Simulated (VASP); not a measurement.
# ZnWO4 (P1) in VASP: single point with r2SCAN

Aim: the single point of ZnWO4 with r2SCAN.

Program: VASP 6.6.1. These are calculated values, not measurements. Logs are shortened: lines on timing, memory, paths and dates and some standing lists are left out, and cuts for length are marked.

### Step 1. The cell of the first run

The typed cell holds 12 atoms: a = 4.854 Å, b = 5.864 Å, c = 5.032 Å, α = 90.30°, β = 91.02°, γ = 90.31°.

### Step 2. Single point, r2SCAN

Contents of POSCAR:

```
ZnWO4
1.0
    4.8540073600     -0.0132197500     -0.0160818900
   -0.0161134800      5.8638482200     -0.0157194100
   -0.0731374000     -0.0133852800      5.0315829000
Zn W O
2 2 8
Direct
    0.4980496500      0.6868554400      0.2539044100
    0.5018217500      0.3095382100      0.7492777400
    0.0050164100      0.1791814700      0.2480332600
    0.9954424100      0.8208800700      0.7515795900
    0.2433630400      0.3557368200      0.3846497300
    0.7598167400      0.3567532200      0.1153160400
    0.7626557300      0.6445958300      0.6101352500
    0.2447282000      0.6438580100      0.8873528500
    0.2011681400      0.8915652500      0.4758901000
    0.7962574600      0.8899028200      0.0257720100
    0.8026992500      0.1104940400      0.5239751400
    0.2031510400      0.1065687400      0.9709311100
```

Contents of INCAR.step1:

```
  PREC = Accurate
  ENCUT = 520
  ISMEAR = -1
  SIGMA = 0.1
  LREAL = F
  LASPH = T
  NELM = 60
  NBANDS = 62
  GGA = PE
  ALGO = Normal
  EDIFF = 1E-4
  LWAVE = T
  LCHARG = F
```

Contents of INCAR.step2:

```
  PREC = Accurate
  ENCUT = 520
  EDIFF = 1E-7
  ISMEAR = -1
  SIGMA = 0.1
  LREAL = F
  LASPH = T
  NELM = 60
  ALGO = Normal
  ISIF = 2
  LWAVE = F
  LCHARG = F
  METAGGA = R2SCAN
  LMIXTAU = T
  NBANDS = 62
  ISTART = 1
```

Contents of KPOINTS:

```
Automatic mesh
0
Gamma
  4 3 4
  0 0.5 0.5
```

Potentials or basis: VASP PAW PBE potentials, release 64 (Zn, W_sv, O).

Launch:

```bash
$ cat potpaw_PBE.64/Zn/POTCAR potpaw_PBE.64/W_sv/POTCAR potpaw_PBE.64/O/POTCAR > POTCAR
$ cp INCAR.step1 INCAR
$ mpirun -np 1 vasp_std > vasp.out
$ cp INCAR.step2 INCAR
$ mpirun -np 1 vasp_std > vasp.out
```

OUTCAR:

```text
PREC = Accurate
   ENCUT = 520
   EDIFF = 1E-7
   ISMEAR = -1
   LREAL = F
   LASPH = T
   NELM = 60
   ISIF = 2
   METAGGA = R2SCAN
   ISTART = 1

 ion  position               nearest neighbor table
   1  0.498  0.687  0.254-   9 2.20   7 2.20  10 2.21   8 2.21   5 2.40   6 2.43
   2  0.502  0.310  0.749-  12 2.19  11 2.20   5 2.22   6 2.22   8 2.43   7 2.44
   3  0.005  0.179  0.248-   5 1.68   6 1.71  12 1.76  11 1.76   9 2.25  10 2.25   4 3.26   4 3.30

   4  0.995  0.821  0.752-   7 1.67   8 1.73  10 1.75   9 1.77  12 2.23  11 2.25   3 3.26   3 3.30

   5  0.243  0.356  0.385-   3 1.68   2 2.22   1 2.40
   6  0.760  0.357  0.115-   3 1.71   2 2.22   1 2.43
   7  0.763  0.645  0.610-   4 1.67   1 2.20   2 2.44
   8  0.245  0.644  0.887-   4 1.73   1 2.21   2 2.43
   9  0.201  0.892  0.476-   4 1.77   1 2.20   3 2.25
  10  0.796  0.890  0.026-   4 1.75   1 2.21   3 2.25
  11  0.803  0.110  0.524-   3 1.76   2 2.20   4 2.25
  12  0.203  0.107  0.971-   3 1.76   2 2.19   4 2.23

  LATTYP: Found a triclinic cell.
 ALAT       =     5.0321322245
 B/A-ratio  =     1.4017458163
 C/A-ratio  =     1.1652896163
 COS(alpha) =     0.0000223271
 COS(beta)  =     0.0053004242
 COS(gamma) =     0.7256723003

  Lattice vectors:

 A1 = (  -0.0731374000,  -0.0133852800,   5.0315829000)
 A2 = (  -4.9271447600,  -0.0001655300,   5.0476647900)
 A3 = (   0.0161134800,  -5.8638482200,   0.0157194100)

Analysis of symmetry for initial positions (statically):
=====================================================================
 Subroutine PRICEL returns:
 Original cell was already a primitive cell.

 Routine SETGRP: Setting up the symmetry group for a
 triclinic supercell.

 Subroutine GETGRP returns: Found  1 space group operations
 (whereof  1 operations were pure point group operations)
 out of a pool of  2 trial point group operations.

The static configuration has the point symmetry C_1 .

Analysis of symmetry for dynamics (positions and initial velocities):
=====================================================================
 Subroutine PRICEL returns:
 Original cell was already a primitive cell.

 Routine SETGRP: Setting up the symmetry group for a
 triclinic supercell.

 Subroutine GETGRP returns: Found  1 space group operations
 (whereof  1 operations were pure point group operations)
 out of a pool of  2 trial point group operations.

The dynamic configuration has the point symmetry C_1 .

 Subroutine INISYM returns: Found  1 space group operations
 (whereof  1 operations are pure point group operations),
 and found     1 'primitive' translations

----------------------------------------------------------------------------------------

                                     Primitive cell

  volume of cell :     143.2058

  direct lattice vectors                    reciprocal lattice vectors
     4.854007360 -0.013219750 -0.016081890     0.206026836  0.000574181  0.002996264
    -0.016113480  5.863848220 -0.015719410     0.000465984  0.170538989  0.000460450
    -0.073137400 -0.013385280  5.031582900     0.000659957  0.000534624  0.198755629

  length of vectors
     4.854052002  5.863891429  5.032132224     0.206049422  0.170540247  0.198757444

  position of ions in fractional coordinates (direct lattice)
     0.498049650  0.686855440  0.253904410
     0.501821750  0.309538210  0.749277740
     0.005016410  0.179181470  0.248033260
     0.995442410  0.820880070  0.751579590
     0.243363040  0.355736820  0.384649730
     0.759816740  0.356753220  0.115316040
     0.762655730  0.644595830  0.610135250
     0.244728200  0.643858010  0.887352850
     0.201168140  0.891565250  0.475890100
     0.796257460  0.889902820  0.025772010
     0.802699250  0.110494040  0.523975140
     0.203151040  0.106568740  0.970931110

  ion indices of the primitive-cell ions
   primitive index   ion index
                 1           1
                 2           2
                 3           3
                 4           4
                 5           5
                 6           6
                 7           7
                 8           8
                 9           9
                10          10
                11          11
                12          12

----------------------------------------------------------------------------------------

 KPOINTS: Automatic mesh

Automatic generation of k-mesh.
 Grid dimensions read from file:
 generate k-points for:    4    3    4

 Generating k-lattice:

  Cartesian coordinates                     Fractional coordinates (reciprocal lattice)
     0.051506709  0.000143545  0.000749066     0.250000000 -0.000000000 -0.000000000
     0.000155328  0.056846330  0.000153483     0.000000000  0.333333333  0.000000000
     0.000164989  0.000133656  0.049688907     0.000000000 -0.000000000  0.250000000

  Length of vectors
     0.051512355  0.056846749  0.049689361

  Shift w.r.t. Gamma in fractional coordinates (k-lattice)
     0.000000000  0.500000000  0.500000000

 Subroutine IBZKPT returns following result:
 ===========================================

 Found     24 irreducible k-points:

 Following reciprocal coordinates:
            Coordinates               Weight
  0.000000  0.166667  0.125000      2.000000
  0.250000  0.166667  0.125000      2.000000
  0.500000  0.166667  0.125000      2.000000
 -0.250000  0.166667  0.125000      2.000000
  0.000000  0.500000  0.125000      2.000000
  0.250000  0.500000  0.125000      2.000000
[... 16 lines left out ...]
  0.500000 -0.166667  0.375000      2.000000
 -0.250000 -0.166667  0.375000      2.000000
   k-points           NKPTS =     24   k-points in BZ     NKDIM =     24   number of bands    NBANDS=     62
   number of dos      NEDOS =    301   number of ions     NIONS =     12
   total plane-waves  NPLWV =  69120
   dimension x,y,z NGX =    36 NGY =   48 NGZ =   40
   dimension x,y,z NGXF=    72 NGYF=   96 NGZF=   80
   ions per type =               2   2   8
   NGX,Y,Z   is equivalent  to a cutoff of  12.33, 13.61, 13.21 a.u.
   NGXF,Y,Z  is equivalent  to a cutoff of  24.66, 27.22, 26.43 a.u.
 SYSTEM =  unknown system
   PREC   = accura    normal or accurate (medium, high low for compatibility)
   ISTART =      1    job   : 0-new  1-cont  2-samecut
   ICHARG =      0    charge: 1-file 2-atom 10-const
   ISPIN  =      1    spin polarized calculation?
   LNONCOLLINEAR =      F non collinear calculations
   LSORBIT =      F    spin-orbit coupling
   LASPH  =      T    aspherical Exc in radial PAW
   ENCUT  =  520.0 eV  38.22 Ry    6.18 a.u.   9.03 10.90  9.36*2*pi/ulx,y,z
   NELM   =     60;   NELMIN=  2; NELMDL=  0     # of ELM steps
   EDIFF  = 0.1E-06   stopping-criterion for ELM
   LREAL  =      F    real-space projection
   EDIFFG = 0.1E-05   stopping-criterion for IOM
   NSW    =      0    number of steps for IOM
   IBRION =     -1    ionic relax: 0-MD 1-quasi-New 2-CG
   NFREE  =      0    steps in history (QN), initial steepest desc. (CG)
   ISIF   =      2    stress and relaxation
   ISYM   =      2    0-nonsym 1-usesym 2-fastsym
   POTIM  = 0.5000    time-step for ionic-motion
   TEBEG  =    0.0;   TEEND  =   0.0 temperature during run
   PSTRESS=    0.0 pullay stress
   NELECT =     100.0000    total number of electrons
   NUPDOWN=      -1.0000    fix difference up-down
   EMIN   =  10.00;   EMAX   =-10.00  energy-range for DOS
   EFERMI =   0.00;   METHOD = LEGACY
   ISMEAR =    -1;   SIGMA  =   0.10  broadening in eV -4-tet -1-fermi 0-gaus
   EFERMI_NEDOS =   21; number of points for ismear=-14 and -15
   IALGO  =     38    algorithm
   IMIX   =      4    mixing-type and parameters
     AMIX     =   0.40;   BMIX     =  1.00
     AMIX_MAG =   1.60;   BMIX_MAG =  1.00
  volume/ion in A,a.u.               =      11.93        80.53
  Fermi-wavevector in a.u.,A,eV,Ry     =   1.452406  2.744649 28.701258  2.109483
  Thomas-Fermi vector in A             =   2.569792
   LORBIT       =      0    0 simple, 1 ext, 2 COOP (PROOUT), +10 PAW based schemes
   METAGGA = R2SCAN    functional components
   LHFCALC =     F    Hartree Fock is set to
   AEXX    =    0.0000 exact exchange contribution
   IVDW    =     0    specifies the selected vdW correction
   LEPSILON=     F    determine dielectric tensor
   LRPA    =     F    only Hartree local field effects (RPA)
 non-spin polarized calculation
  energy-cutoff  :      520.00
  volume of cell :      143.21
 maximum number of plane-waves:      3876
   NGX = 19   NGY = 21   NGZ = 19

 number of electron     100.0000030 magnetization

 Free energy of the ion-electron system (eV)
  ---------------------------------------------------
  ext. energy  EPLUGINS =         0.00000000
  ---------------------------------------------------
  free energy    TOTEN  =      -189.86382680 eV

  energy without entropy =     -189.86382679  energy(sigma->0) =     -189.86382679

 E-fermi :   3.5257     XC(G=0): -11.5437

 val. band max:        1.5743804855   @ k =   0.2500   0.5000   0.3750
 cond. band min:       5.2945140257   @ k =   0.0000   0.5000   0.1250
 fundamental gap:      3.7201335401
 Fermi energy:         3.5256866013

 k-point     1 :       0.0000    0.1667    0.1250
  band No.  band energies     occupation
      1     -73.7164      2.00000
      2     -73.6866      2.00000
      3     -37.7614      2.00000
      4     -37.7336      2.00000
      5     -37.6717      2.00000
      6     -37.5935      2.00000
[... 54 lines left out ...]
     61      11.2596      0.00000
     62      12.0331      0.00000

 k-point     2 :       0.2500    0.1667    0.1250
  band No.  band energies     occupation
      1     -73.7164      2.00000
      2     -73.6866      2.00000
      3     -37.7615      2.00000
      4     -37.7343      2.00000
      5     -37.6720      2.00000
      6     -37.5935      2.00000
[... 54 lines left out ...]
     61      10.9700      0.00000
     62      11.3538      0.00000

 k-point     3 :       0.5000    0.1667    0.1250
  band No.  band energies     occupation
      1     -73.7164      2.00000
      2     -73.6866      2.00000
      3     -37.7616      2.00000
      4     -37.7348      2.00000
      5     -37.6724      2.00000
      6     -37.5935      2.00000
[... 1354 lines left out ...]
     61      11.1864      0.00000
     62      11.4611      0.00000

 k-point    24 :      -0.2500   -0.1667    0.3750
  band No.  band energies     occupation
      1     -73.7161      2.00000
      2     -73.6869      2.00000
      3     -37.7631      2.00000
      4     -37.7275      2.00000
      5     -37.6666      2.00000
      6     -37.6310      2.00000
[... 54 lines left out ...]
     61      11.3747      0.00000
     62      12.0045      0.00000

------------------------ aborting loop because EDIFF is reached ----------------------------------------

  FORCE on cell =-STRESS in cart. coord.  units (eV):
  Direction    XX          YY          ZZ          XY          YZ          ZX
  --------------------------------------------------------------------------------------
  -------------------------------------------------------------------------------------
  Total       20.6815367     12.8009440     22.2772631      3.6727353      2.9772051     -7.6312963
  in kB      231.3837863    143.2161897    249.2366767     41.0903417     33.3087915    -85.3784826
  external PRESSURE =     207.9455509 kB  Pullay stress =       0.0000000 kB

 VOLUME and BASIS-vectors are now :
 -----------------------------------------------------------------------------
  energy-cutoff  :      520.00
  volume of cell :      143.21
      direct lattice vectors                 reciprocal lattice vectors
     4.854007360 -0.013219750 -0.016081890     0.206026836  0.000574181  0.002996264
    -0.016113480  5.863848220 -0.015719410     0.000465984  0.170538989  0.000460450
    -0.073137400 -0.013385280  5.031582900     0.000659957  0.000534624  0.198755629

 POSITION                                       TOTAL-FORCE (eV/Angst)
 -----------------------------------------------------------------------------------
      2.38790      4.01763      1.25873        -0.160322      0.159595     -0.103143
      2.37606      1.79842      3.75712         0.025494     -0.147135      0.080501
      0.00332      1.04731      1.24510        -1.115400     -2.596742     -0.431885
      4.76369      4.79030      3.75272         2.694956      2.356337      0.362026
      1.14742      2.07762      1.92589         4.864951      4.461102      3.459568
      3.67397      2.08036      0.56239        -3.724978      3.436871     -2.946667
      3.64693      3.76156      3.04755        -5.233503     -4.809408     -3.746485
      1.11264      3.76037      4.45073         3.160383     -3.042073      2.533538
      0.92730      5.21897      2.37723         3.980676      1.125133     -5.407133
      3.84882      5.20738      0.10288        -4.266157      1.263230      5.818378
      3.85621      0.63030      2.62178        -4.216191     -1.234221      5.748209
      0.91337      0.60922      4.88038         3.990090     -0.972689     -5.366907
 -----------------------------------------------------------------------------------
    total drift:                                0.002362      0.004362      0.035874

  FREE ENERGIE OF THE ION-ELECTRON SYSTEM (eV)
  ---------------------------------------------------
  free  energy   TOTEN  =      -189.8638268000 eV

  energy  without entropy=     -189.8638267886  energy(sigma->0) =     -189.86382679
```

It took 19 min on 1 thread of Intel Xeon 8259CL, shared host; peak memory 0.38 GiB.

What came out:

```
Free energy            : -189.8638 eV
Pressure               : 20.8 GPa
Largest force          : 8.035 eV/Å
Band gap on the k mesh : 3.72 eV (least direct gap 3.87 eV)
```

Forces in eV/Å, atoms in the order of the input:
```
Zn  -0.160  0.160 -0.103
Zn   0.025 -0.147  0.081
W   -1.115 -2.597 -0.432
W    2.695  2.356  0.362
O    4.865  4.461  3.460
O   -3.725  3.437 -2.947
O   -5.234 -4.809 -3.746
O    3.160 -3.042  2.534
O    3.981  1.125 -5.407
O   -4.266  1.263  5.818
O   -4.216 -1.234  5.748
O    3.990 -0.973 -5.367
```

Levels at points of the mesh, in eV from the valence-band top:
```
           k point  band 46  band 47  band 48  band 49  band 50  band 51  band 52  band 53  band 54  band 55
(0.00, 0.17, 0.12)    -0.81    -0.74    -0.64    -0.33    -0.10     4.03     4.77     5.11     5.63     6.01
```

Caveat: the cell stands under pressure; the PAW data sets were made with another functional, which shifts forces and pressure a little; spin-orbit coupling is left out, which moves the levels of the heavy elements; a shifted mesh leaves out Γ, where band edges can lie. A k mesh can miss the band edges.
